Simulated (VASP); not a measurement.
All values below come from PBE GGA, VASP's PBE PAW potentials (set 64) (plane waves; VASP).

Input for VASP

KPOINTS:
```
Automatic mesh
0
Gamma
1 1 1
0 0 0
```

File POSCAR:
```
Ge215
17.3510930
  1.0000000163   0.0000000000   0.0000000000
  0.0000000000   1.0000000163   0.0000000000
  0.0000000000   0.0000000000   1.0000000163
Ge
215
direct
  0.6666797948   0.9999995896   0.9999769582
  0.7499287045   0.0834069143   0.0833877580
  0.8333503354   0.1666398977   0.9999911682
  0.9166180216   0.2500419423   0.0835087823
  0.8333596530   0.9999851214   0.1666189831
  0.9166098851   0.0834994133   0.2500801001
  0.3330679582   0.0004777527   0.0004397026
  0.4165951143   0.0843102806   0.0843210090
  0.4998364098   0.1670714115   0.0002825671
  0.5831546137   0.2501637231   0.0836692789
  0.6662578142   0.3334667776   0.0002923669
  0.7490614259   0.4166549891   0.0842743507
  0.8328886057   0.5001973398   0.0004656153
  0.9167385054   0.5832753218   0.0834933491
  0.4998327870   0.0003169250   0.1670533502
  0.5831661281   0.0836555312   0.2501936747
  0.6664226615   0.1669127805   0.1669307579
  0.7496942827   0.2501645599   0.2502007211
  0.8330410690   0.3334649034   0.1670294416
  0.9166284794   0.4166337076   0.2504145367
  0.6663002626   0.0002806821   0.3334879621
  0.7489819530   0.0843431375   0.4166718747
  0.8330618099   0.1670053028   0.3334874834
  0.9166638996   0.2503694575   0.4166854842
  0.8328243802   0.0004845904   0.5002680806
  0.9167053075   0.0835534647   0.5832781609
  0.9999577063   0.9999699699   0.9999683152
  0.0833935050   0.0834161429   0.0833688986
  0.1667369725   0.1666968374   0.0000872670
  0.2502852445   0.2502700339   0.0837695460
  0.3337962233   0.3337674095   0.0005712104
  0.4166955997   0.4165954609   0.0849447060
  0.4995370788   0.4995117031   0.0005913573
  0.5830562975   0.5830440538   0.0837169153
  0.6666097614   0.6666201228   0.0001134666
  0.7499507268   0.7499769586   0.0833905495
  0.8333801620   0.8333771028   0.9999614923
  0.9166695862   0.9166661483   0.0833072564
  0.1666907187   0.0001203147   0.1666965764
  0.2502366125   0.0837327454   0.2502937427
  0.3332356125   0.1682783678   0.1683395603
  0.4149584975   0.2537433251   0.2538657246
  0.5001291196   0.3330811422   0.1683904303
  0.5798884738   0.4181779172   0.2535203359
  0.6651909757   0.5001453603   0.1681336846
  0.7496187970   0.5830730618   0.2502680003
  0.8332401465   0.6666340353   0.1666862176
  0.9167266724   0.7498528706   0.2500369267
  0.3337887431   0.0006396364   0.3337869714
  0.4166671783   0.0849938747   0.4167011117
  0.5002008339   0.1683960022   0.3332255825
  0.5793711876   0.2540098367   0.4185150320
  0.6650295920   0.3331074345   0.3332843273
  0.7484561266   0.4166752251   0.4166425469
  0.8327258906   0.4995552337   0.3337695821
  0.9166622072   0.5829105986   0.4166759074
  0.4995539953   0.0006274788   0.4995427880
  0.5830698163   0.0837766729   0.5830690868
  0.6650208963   0.1684124357   0.5000541731
  0.7496507450   0.2502965027   0.5830486868
  0.8327497521   0.3338151456   0.4995146622
  0.9166838674   0.4166392262   0.5829546598
  0.6666565880   0.0001054770   0.6666741799
  0.7499138246   0.0834303853   0.7499550692
  0.8332414864   0.1667074940   0.6666824104
  0.9167119938   0.2500829176   0.7498134096
  0.8333588563   0.9999932018   0.8333409054
  0.9166472117   0.0833172811   0.9166673273
  0.0004343427   0.3330132841   0.0004157962
  0.0842581702   0.4165981970   0.0842625739
  0.1671023162   0.4998117199   0.0002591822
  0.2501826159   0.5831406750   0.0836461961
  0.3335049701   0.6662628034   0.0002702109
  0.4166887736   0.7491497030   0.0842181255
  0.5002653156   0.8329281708   0.0004418618
  0.5832496715   0.9167740155   0.0835207125
  0.0000655265   0.1666809168   0.1667008319
  0.0836811820   0.2502292755   0.2502897314
  0.1682403482   0.3332244958   0.1683168925
  0.2537714475   0.4149143862   0.2538276093
  0.3331143347   0.5000648310   0.1683468658
  0.4182086932   0.5797843950   0.2535154951
  0.5001481400   0.6652105845   0.1681433986
  0.5830635552   0.7496689385   0.2502950826
  0.6666203769   0.8332729185   0.1667048565
  0.7498327949   0.9167341105   0.2500617141
  0.0004697172   0.0004836727   0.3330782530
  0.0842624065   0.0842506936   0.4167006125
  0.1682012433   0.1682442246   0.3333322142
  0.2538834759   0.2538576826   0.4149623384
  0.3461585989   0.3461805601   0.3460373922
  0.4880083231   0.4879107423   0.3454341925
  0.5798936189   0.5798292250   0.4151660391
  0.6651821990   0.6652112172   0.3332235906
  0.7491142080   0.7491305665   0.4167033785
  0.8328991834   0.8329249544   0.3330726290
  0.9166573342   0.9167399414   0.4166526808
  0.1670652336   0.0003114203   0.4998305651
  0.2501222827   0.0836267299   0.5832139935
  0.3331248157   0.1684119229   0.5002368859
  0.4184076032   0.2539197332   0.5794172514
  0.4869187418   0.3462818242   0.4870179267
  0.5793555542   0.4148618292   0.5793386354
  0.6650423202   0.5000901066   0.5002568258
  0.7496992819   0.5831831749   0.5832221404
  0.8330573479   0.6662715352   0.4998608616
  0.9165779934   0.7498353393   0.5832734618
  0.3335216309   0.0002976478   0.6663077558
  0.4167709308   0.0843476052   0.7490332022
  0.5000395448   0.1684665942   0.6649284598
  0.5830432324   0.2502859043   0.7496073036
  0.6650365787   0.3333116218   0.6649996212
  0.7490573227   0.4166637105   0.7490712354
  0.8330663558   0.4998483661   0.6663107717
  0.9166006527   0.5832304471   0.7498492908
  0.5003194092   0.0004670263   0.8329248352
  0.5833048568   0.0835633878   0.9167356971
  0.6666348741   0.1666938031   0.8332531214
  0.7497895323   0.2500357984   0.9167447394
  0.8328514213   0.3330159411   0.8328929833
  0.9166347085   0.4165881137   0.9166640893
  0.9999661164   0.6667224110   0.9999952949
  0.0833534833   0.7499829974   0.0833652609
  0.1666179362   0.8333639400   0.0000046732
  0.2500477368   0.9166108611   0.0835173350
  0.0002282618   0.4998460885   0.1670644442
  0.0836692331   0.5831197821   0.2502049834
  0.1668966628   0.6664451412   0.1668829971
  0.2502025017   0.7496876739   0.2501954362
  0.3334944899   0.8331114737   0.1670749606
  0.4166511695   0.9167060809   0.2504170167
  0.0005676914   0.3337877894   0.3338043660
  0.0848557640   0.4166225363   0.4167278112
  0.1682727825   0.4999907538   0.3331748402
  0.2534114305   0.5798832431   0.4181420712
  0.3332349838   0.6650846966   0.3332099514
  0.4167016101   0.7484869225   0.4166904235
  0.4995197747   0.8328185656   0.3338133001
  0.5829290984   0.9167077189   0.4166858220
  0.0002849203   0.1670516454   0.4998405982
  0.0836267731   0.2500816401   0.5831981974
  0.1682942211   0.3330237109   0.5001448396
  0.2533888599   0.4181105076   0.5799601284
  0.3451332698   0.4881660236   0.4881715577
  0.4152132233   0.5798944348   0.5799584086
  0.5002110476   0.6650543042   0.5001782212
  0.5832018950   0.7496729435   0.5831971367
  0.6662296525   0.8331106567   0.4998458477
  0.7497965627   0.9166017994   0.5832885314
  0.9999401891   0.9999873973   0.6667151026
  0.0833640312   0.0833872846   0.7499740587
  0.1668579033   0.1668721611   0.6664496312
  0.2501768385   0.2501640124   0.7496484802
  0.3332846753   0.3330980088   0.6650202280
  0.4166586269   0.4166669291   0.7484580284
  0.5002890335   0.5000890616   0.6650496978
  0.5832276643   0.5831860502   0.7496966821
  0.6664709792   0.6664444052   0.6664685441
  0.7499531674   0.7499871224   0.7499553892
  0.8333697279   0.8333936266   0.6667063200
  0.9166611987   0.9166857330   0.7500451555
  0.1666573786   0.9999757642   0.8333740012
  0.2500770481   0.0835314233   0.9166027565
  0.3335108540   0.1670468009   0.8330882583
  0.4166932914   0.2503869977   0.9166592817
  0.4995405630   0.3338080059   0.8328040976
  0.5829520064   0.4166454410   0.9166767118
  0.6662511525   0.4998152473   0.8330585393
  0.7498227017   0.5832364101   0.9165859861
  0.8333830282   0.6667216890   0.8333734942
  0.9166891685   0.7500611616   0.9166863455
  0.9999703174   0.8333590525   0.1665965675
  0.0835105225   0.9165948464   0.2500505252
  0.0002488685   0.6663113679   0.3334810123
  0.0842317804   0.7491537980   0.4166467050
  0.1670896427   0.8331199160   0.3334876920
  0.2504201537   0.9167040411   0.4166629373
  0.0005737815   0.4995449992   0.4995524095
  0.0837159694   0.5830563220   0.5830535241
  0.1681169774   0.6652436250   0.5001362683
  0.2502977267   0.7496561296   0.5830482305
  0.3338261245   0.8328148485   0.4995138111
  0.4167062366   0.9166914311   0.5829232688
  0.0002840259   0.3334338910   0.6662918590
  0.0842478653   0.4166221319   0.7490989419
  0.1680954041   0.5001297476   0.6652055034
  0.2502602664   0.5830530109   0.7496143739
  0.3331998690   0.6652334090   0.6652146979
  0.4166961434   0.7491193683   0.7491632104
  0.4998544873   0.8330953524   0.6662827285
  0.5832717328   0.9166266358   0.7498102149
  0.9999510239   0.1666527145   0.8333648342
  0.0835306269   0.2500351874   0.9166069943
  0.1670554438   0.3334905577   0.8330691283
  0.2504247590   0.4166445671   0.9166300544
  0.3337972591   0.4995704043   0.8327762005
  0.4166869079   0.5829248501   0.9166484185
  0.4998516225   0.6662583948   0.8330384100
  0.5832443392   0.7498353402   0.9165795609
  0.6666829810   0.8333984061   0.8333545546
  0.7500372237   0.9167006741   0.9166683820
  0.0004158396   0.8329262306   0.5002536799
  0.0835101320   0.9167600484   0.5832841813
  0.0000969165   0.6666292404   0.6666469926
  0.0833905371   0.7499664529   0.7499848982
  0.1667490558   0.8332592655   0.6666694553
  0.2501297004   0.9167607062   0.7498317755
  0.0004477648   0.5002035659   0.8329339656
  0.0835047805   0.5832771572   0.9167804853
  0.1667044215   0.6666165406   0.8332376412
  0.2500493526   0.7498385112   0.9167647000
  0.3330898045   0.8329407231   0.8329453766
  0.4166930269   0.9167232700   0.9166906277
  0.9999471812   0.8333800219   0.8333687722
  0.0832937700   0.9166570233   0.9166769563
```

### INCAR
```
ISPIN=2   ! spin-polarised
NELECT=859.0
ISMEAR=0   ! Gaussian
NELMIN=4
LCHARG=.FALSE.
LMAXMIX=4
ISYM=0
GGA=PE
LASPH=.TRUE.   ! aspherical one-centre terms
EDIFF=1E-6
MAGMOM=215*0.0047
NUPDOWN=1
ENCUT=400   ! plane-wave cut-off (eV)
LORBIT=11   ! lm-projected
PREC=Normal
LHYPERFINE=.TRUE.
SYSTEM=Ge215
NELM=100   ! most electronic steps
LWAVE=.FALSE.
LREAL=Auto   ! projection in real space or not
ALGO=Fast   ! Davidson, then RMM-DIIS
SIGMA=0.05   ! width (eV)
```

POTCAR, in this order: Ge (PBE.64 set). Program: vasp_gam. Read from the step before: WAVECAR.

The resulting files:

**OSZICAR**
```
       N       E                     dE             d eps       ncg     rms          rms(c)
DAV:   1    -0.962317452640E+03   -0.96232E+03   -0.23817E-04  2880   0.290E-02    0.152E-02
RMM:   2    -0.962317394958E+03    0.57681E-04   -0.20399E-04  2433   0.813E-03    0.924E-03
RMM:   3    -0.962317387724E+03    0.72341E-05   -0.36727E-05  2346   0.435E-03    0.262E-03
RMM:   4    -0.962317388923E+03   -0.11989E-05   -0.19491E-05  2335   0.216E-03    0.266E-03
RMM:   5    -0.962317388731E+03    0.19266E-06   -0.18366E-06  1741   0.943E-04
   1 F= -.96231739E+03 E0= -.96229818E+03  d E =-.384126E-01  mag=     1.0000
```

File OUTCAR:
```
------------------------ aborting loop because EDIFF is reached ----------------------------------------
  FORCE on cell =-STRESS in cart. coord.  units (eV):
  Direction    XX          YY          ZZ          XY          YZ          ZX
  --------------------------------------------------------------------------------------
  Total       -9.0525679     -9.0667597     -9.0483117     -0.0185961     -0.0082853      0.0004854
  in kB       -2.7765266     -2.7808794     -2.7752212     -0.0057036     -0.0025412      0.0001489
  external PRESSURE =      -2.7775424 kB  Pullay stress =       0.0000000 kB
  volume of cell :     5223.73
      direct lattice vectors                 reciprocal lattice vectors
    17.351093282  0.000000000  0.000000000     0.057633256  0.000000000  0.000000000
     0.000000000 17.351093282  0.000000000     0.000000000  0.057633256  0.000000000
     0.000000000  0.000000000 17.351093282     0.000000000  0.000000000  0.057633256
 POSITION                                       TOTAL-FORCE (eV/Angst)
 -----------------------------------------------------------------------------------
     11.56762     17.35109     17.35069        -0.000613      0.005091      0.006856
     13.01208      1.44720      1.44687        -0.002364      0.001359      0.005292
     14.45954      2.89138     17.35094        -0.006449      0.002318      0.004549
     15.90432      4.33850      1.44897        -0.003528      0.010223      0.004904
     14.45970     17.35084      2.89102        -0.007023      0.006042      0.006484
     15.90418      1.44881      4.33916        -0.001001      0.002599      0.005407
      5.77909      0.00829      0.00763         0.010424     -0.001156      0.003155
      7.22838      1.46288      1.46306         0.007367      0.001935     -0.000417
      8.67271      2.89887      0.00490        -0.005427      0.000403     -0.001531
     10.11837      4.34061      1.45175        -0.000849     -0.003517      0.000702
     11.56030      5.78601      0.00507        -0.001107      0.005077     -0.005130
     12.99703      7.22942      1.46225         0.001139     -0.003824     -0.002992
     14.45153      8.67897      0.00808         0.001185     -0.008004     -0.005270
     15.90642     10.12046      1.44870        -0.003893     -0.011619      0.004881
      8.67265      0.00550      2.89856        -0.006761     -0.003794      0.004974
     10.11857      1.45151      4.34113        -0.000168      0.000638     -0.000208
     11.56316      2.89612      2.89643         0.000761      0.000353      0.001047
     13.00802      4.34063      4.34126         0.002234     -0.005201     -0.001197
     14.45417      5.78598      2.89814         0.005746      0.002967      0.007528
     15.90451      7.22905      4.34497         0.001840      0.000675     -0.000115
     11.56104      0.00487      5.78638        -0.005510     -0.002892      0.002912
     12.99566      1.46345      7.22971        -0.000919     -0.000159      0.003629
     14.45453      2.89772      5.78637         0.005193      0.009804      0.005542
     15.90512      4.34418      7.22995        -0.000926      0.001365     -0.004377
     14.45041      0.00841      8.68020         0.000854      0.002884     -0.011870
     15.90584      1.44974     10.12051         0.000219     -0.002120     -0.010579
     17.35036     17.35057     17.35054         0.002457      0.002302      0.000612
      1.44697      1.44736      1.44654         0.004298      0.002059      0.006705
      2.89307      2.89237      0.00151         0.002020      0.006411     -0.003515
      4.34272      4.34246      1.45349         0.006909      0.009052      0.008434
      5.79173      5.79123      0.00991         0.001218     -0.001368     -0.011233
      7.23012      7.22839      1.47388        -0.002681      0.003446     -0.004404
      8.66751      8.66707      0.01026        -0.001393     -0.002113     -0.015419
     10.11666     10.11645      1.45258        -0.009873     -0.006811      0.006337
     11.56641     11.56659      0.00197         0.001070     -0.000669     -0.013550
     13.01247     13.01292      1.44692        -0.008301     -0.009363      0.004014
     14.46006     14.46000     17.35043        -0.004272     -0.000308      0.001861
     15.90522     15.90516      1.44547        -0.001502      0.002889      0.002971
      2.89227      0.00209      2.89237         0.002746     -0.009157      0.003299
      4.34188      1.45285      4.34287         0.006220      0.012245      0.011481
      5.78200      2.91981      2.92088         0.001097     -0.002492     -0.003623
      7.19998      4.40272      4.40485         0.004109      0.003906     -0.000280
      8.67779      5.77932      2.92176         0.003133     -0.002176     -0.003997
     10.06170      7.25584      4.39885        -0.008261      0.006658      0.008302
     11.54179      8.67807      2.91730         0.000443      0.000111      0.002412
     13.00671     10.11696      4.34242        -0.009227     -0.005691      0.008121
     14.45763     11.56683      2.89219         0.007483     -0.002145      0.004061
     15.90621     13.01077      4.33841        -0.000843     -0.006895      0.010259
      5.79160      0.01110      5.79157         0.001139     -0.010247      0.003538
      7.22963      1.47474      7.23022        -0.003981     -0.005684      0.000009
      8.67903      2.92185      5.78183         0.005417     -0.001263      0.001193
     10.05272      4.40735      7.26169         0.006242     -0.014427     -0.009816
     11.53899      5.77978      5.78285        -0.000700     -0.001942     -0.007690
     12.98653      7.22977      7.22920        -0.001930      0.002593      0.004017
     14.44870      8.66783      5.79127         0.016848      0.001810     -0.000787
     15.90509     10.11414      7.22978        -0.000096     -0.003860     -0.001993
      8.66781      0.01089      8.66761         0.000768     -0.008409      0.000926
     10.11690      1.45362     10.11689        -0.006143      0.012863     -0.008974
     11.53884      2.92214      8.67649         0.002994     -0.004732     -0.002516
     13.00726      4.34292     10.11653        -0.014587      0.008551     -0.003382
     14.44912      5.79206      8.66713         0.022810      0.001715      0.001636
     15.90547      7.22915     10.11490        -0.001869      0.000687     -0.002233
     11.56722      0.00183     11.56753        -0.009581     -0.002668     -0.011241
     13.01182      1.44761     13.01254        -0.000383      0.000193     -0.005088
     14.45765      2.89256     11.56767         0.004892      0.005484     -0.011822
     15.90596      4.33921     13.01008         0.002205      0.005167      0.000188
     14.45969     17.35098     14.45938        -0.002469      0.001260      0.002283
     15.90483      1.44565     15.90518         0.001249      0.003671      0.000587
      0.00754      5.77814      0.00721         0.002291      0.012734      0.001751
      1.46197      7.22843      1.46205         0.001113      0.008397      0.002456
      2.89941      8.67228      0.00450        -0.004547     -0.005095     -0.000855
      4.34094     10.11813      1.45135        -0.002295      0.001151      0.000473
      5.78668     11.56039      0.00469         0.005102      0.001179     -0.001612
      7.23001     12.99857      1.46128        -0.007646     -0.001697     -0.002463
      8.68015     14.45221      0.00767        -0.009208      0.001556     -0.003054
     10.12002     15.90703      1.44918        -0.006121     -0.002916      0.003489
      0.00114      2.89210      2.89244        -0.004857      0.003788      0.003732
      1.45196      4.34175      4.34280         0.011898      0.007088      0.009143
      2.91915      5.78181      2.92048        -0.003633      0.004036     -0.001954
      4.40321      7.19922      4.40419         0.000875      0.002912     -0.004171
      5.77990      8.67667      2.92100        -0.001177      0.005511     -0.003997
      7.25638     10.05989      4.39877         0.008393     -0.008917      0.009641
      8.67812     11.54213      2.91747        -0.004917      0.001066      0.002092
     10.11679     13.00758      4.34289        -0.009731     -0.009799      0.007034
     11.56659     14.45820      2.89251        -0.002358      0.007613      0.002434
     13.01042     15.90634      4.33884        -0.004218      0.001495      0.007312
      0.00815      0.00839      5.77927        -0.001483     -0.005147      0.010338
      1.46204      1.46184      7.23021         0.003268      0.003145     -0.001211
      2.91848      2.91922      5.78368         0.009176      0.007007      0.003251
      4.40516      4.40471      7.20005        -0.005505     -0.005601     -0.003780
      6.00623      6.00661      6.00413        -0.006329     -0.009923      0.003220
      8.46748      8.46578      5.99366        -0.003099     -0.000384      0.000423
     10.06179     10.06067      7.20358        -0.005856     -0.011189     -0.006432
     11.54164     11.54214      5.78179         0.003178      0.005759      0.000173
     12.99795     12.99823      7.23026         0.003217      0.002613     -0.000301
     14.45171     14.45216      5.77917         0.002115      0.000370      0.013169
...
```
(Selected blocks of OUTCAR.)

### OUTCAR
```
 val. band max:        2.9329140181   @ k =   0.0000   0.0000   0.0000

 cond. band min:       3.2908839024   @ k =   0.0000   0.0000   0.0000


 Fermi energy:         3.0967359642

 spin component 1

 k-point     1 :       0.0000    0.0000    0.0000
  band No.  band energies     occupation
      1      -9.0798      1.00000
      2      -8.6630      1.00000
      3      -8.6628      1.00000
      4      -8.6623      1.00000
      5      -8.6617      1.00000
      6      -8.6613      1.00000
      7      -8.6141      1.00000
      8      -8.2677      1.00000
      9      -8.2670      1.00000
     10      -8.2665      1.00000
     11      -8.2635      1.00000
     12      -8.2629      1.00000
     13      -8.2626      1.00000
     14      -8.2579      1.00000
     15      -8.2576      1.00000
     16      -8.2395      1.00000
     17      -8.2388      1.00000
     18      -8.2382      1.00000
     19      -8.1547      1.00000
     20      -7.9213      1.00000
     21      -7.8995      1.00000
     22      -7.8991      1.00000
     23      -7.8990      1.00000
     24      -7.8828      1.00000
     25      -7.8825      1.00000
     26      -7.8823      1.00000
     27      -7.7949      1.00000
     28      -7.4185      1.00000
     29      -7.4177      1.00000
     30      -7.4176      1.00000
     31      -7.4156      1.00000
     32      -7.4154      1.00000
     33      -7.4047      1.00000
     34      -7.1222      1.00000
     35      -7.1217      1.00000
     36      -7.1217      1.00000
     37      -7.1216      1.00000
     38      -7.1211      1.00000
     39      -7.1205      1.00000
     40      -7.1189      1.00000
     41      -7.1178      1.00000
     42      -7.1175      1.00000
     43      -7.1144      1.00000
     44      -7.1115      1.00000
     45      -7.1114      1.00000
     46      -7.1111      1.00000
     47      -7.1106      1.00000
     48      -7.1104      1.00000
     49      -7.1066      1.00000
...
```

The cell is charged, with a uniform compensating background.  The supercell is sampled at Γ alone, which is coarse: total energies, pressure and levels can be off, energies of defects by several tenths of an eV.

The cell is a supercell with a defect, built from Ge (diamond): vac_Ge, charge +1. The four neighbours of the vacancy stay nearly tetrahedral, and smearing spreads one electron over a threefold defect level near the Fermi energy, so the printed band edges don't bound an empty gap. A Jahn–Teller distortion, which could lower the energy, is missing here.
